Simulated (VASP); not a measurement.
VASP runs on ZnCu₂SnS₄ (space group I-4) share one base input (PBEsol GGA, plane waves, VASP's PBE PAW potentials (set 64)) and change the settings named in each case.

INCAR:
```
# general
SYSTEM   =  ZnCu2SnS4
PREC     =  Accurate
ENCUT    =  300
LREAL    =  .FALSE.
LASPH    =  .TRUE.

# electronic loop
EDIFF    =  1E-6
NELM     =  100
ALGO     =  Normal
LMAXMIX  =  4

# smearing
ISMEAR   =  1
SIGMA    =  0.136

# functional
GGA      =  PS

# ions
ISIF     =  2

# output
LWAVE    =  .FALSE.
LCHARG   =  .FALSE.
```

KPOINTS:
```
K-points
0
gamma
 5 5 5
0.5 0.5 0.5
```

### POSCAR
```
ZnCu2SnS4
6.7469240
 -0.4082020192   0.4082020192   0.8165429164
  0.4082020192  -0.4082020192   0.8165429164
  0.4082020192   0.4082020192  -0.8165429164
Zn Cu Sn S
1 2 1 4
Direct
  0.7500000000   0.2500000000   0.5000000000
  0.0000000000   0.0000000000   0.0000000000
  0.2500000000   0.7500000000   0.5000000000
  0.5000000000   0.5000000000   0.0000000000
  0.3643200000   0.3712400000   0.4775800000
  0.6287600000   0.1063400000   0.9930800000
  0.8936600000   0.8867400000   0.5224200000
  0.1132600000   0.6356800000   0.0069200000
```

POTCAR, in this order: Zn Cu Sn_d S (PBE.64 set). Program: vasp_std.

```
change                                                                                                                                       E(σ→0) (eV/atom)  pressure (GPa)  largest force (eV/Å)  gap on the mesh (eV)    −TS (eV)
-------------------------------------------------------------------------------------------------------------------------------------------  ----------------  --------------  --------------------  --------------------  ----------
base run                                                                                                                                              -4.4526           -5.35                 0.073                  0.53      0.0021
LDAU = .TRUE., LDAUJ = 0 0 0 0, LDAUL = 2 -1 -1 -1, LDAUTYPE = 2, LDAUU = 2.0 0 0 0                                                                   -4.4301           -5.47                 0.066                  0.54      0.0021
KPOINTS 4×4×4 Γ-centred mesh                                                                                                                          -4.4517           -5.27                 0.073                  0.02      0.0012
IVDW = 13                                                                                                                                             -4.6485           -6.73                 0.073                  0.53      0.0021
ENCUT = 600                                                                                                                                        (withheld)      (withheld)            (withheld)            (withheld)  (withheld)
AEXX = 0.25, GGA = PE, HFSCREEN = 0.2, ISYM = 3, LHFCALC = .TRUE., PRECFOCK = Fast, KPOINTS 2×2×2 Γ-centred mesh shifted by (0.5, 0.5, 0.5)           -4.8197           -3.48                 0.579                  2.19      0.0055
ISPIN = 2, another spin-polarised start                                                                                                               -4.4526           -5.40                 0.073                  0.53      0.0021
ISYM = 0                                                                                                                                              -4.4526           -5.35                 0.073                  0.53      0.0021
```

**Question.** Fill in the missing entries.

**Answer.** 
- ENCUT = 600, E(σ→0) (eV/atom): -4.4554
- ENCUT = 600, pressure (GPa): -4.69
- ENCUT = 600, largest force (eV/Å): 0.077
- ENCUT = 600, gap on the mesh (eV): 0.54
- ENCUT = 600, −TS (eV): 0.0021

Energies of different potentials or functionals have different zeros. At the base cut-off of 300 eV the stress carries a Pulay error, which pulls relaxed volumes low. The shifted meshes miss Γ, where the band edges lie, so their gaps are larger than the fundamental gap. The hybrid run also uses a much coarser mesh, so its gap, force and pressure do not show the effect of the functional alone.

The structure comes from a computed database's ZnCu2SnS4 entry. The cell was not relaxed at this level, forces remain on its atoms, and it may have been scaled.
